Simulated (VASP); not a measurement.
## TlB under changes of volume

One of the cells (25.194 Å³/atom); the others are scaled copies at fixed shape and fractional positions:

```
Tl B
1.0
     0.00000    2.93157    2.93157
     2.93157    0.00000    2.93157
     2.93157    2.93157    0.00000
Tl B
1 1
Direct
  0.75000 0.75000 0.75000
  0.00000 0.00000 0.00000
```

The cell was built by a generator and needn't be a form met in nature.

- Program: VASP 6.6.1
- Functional: r2SCAN
- Potentials or basis: VASP PAW PBE potentials, release 64 (Tl_d, B)
- Cutoff: 520 eV
- k mesh: 8 × 8 × 8
- Occupations: fermi-dirac, width 0.05 eV
- Spin: no spin polarisation

```tsv
volume (Å³/atom)	energy over the lowest point (meV/atom)	pressure (GPa)
23.218	0.00	-6.3
23.712	20.27	-6.9
24.206	42.17	-7.4
25.194	?	?
25.688	115.14	-8.4
26.182	141.24	-8.6
```

**Question.** What does the run at 25.194 Å³/atom give?

**Answer.** Energy over the lowest point 89.81 meV/atom; pressure -8.1 GPa.

Worked out: A Birch-Murnaghan fit of order 3 (a polynomial in V^(-2/3)) to the other rows has no minimum within the range. It gives 89.81 meV/atom at 25.194 Å³/atom, against the run's 89.81, and -dE/dV = -8.1 GPa, against -8.1.

Energies are extrapolated to zero smearing.

Caveats: the PAW data sets were made with another functional, which shifts forces and pressure a little.

Time and hardware: 6 timed runs behind this (r2SCAN equation of state; inputs of 2 atoms) took 44 to 70 s of wall time each (median 55 s), on one MPI rank of Intel Xeon Platinum 8375C (Ice Lake). Launch command: `mpirun -np 1 vasp_std > vasp.out`. The hosts were shared, so the times are rough.
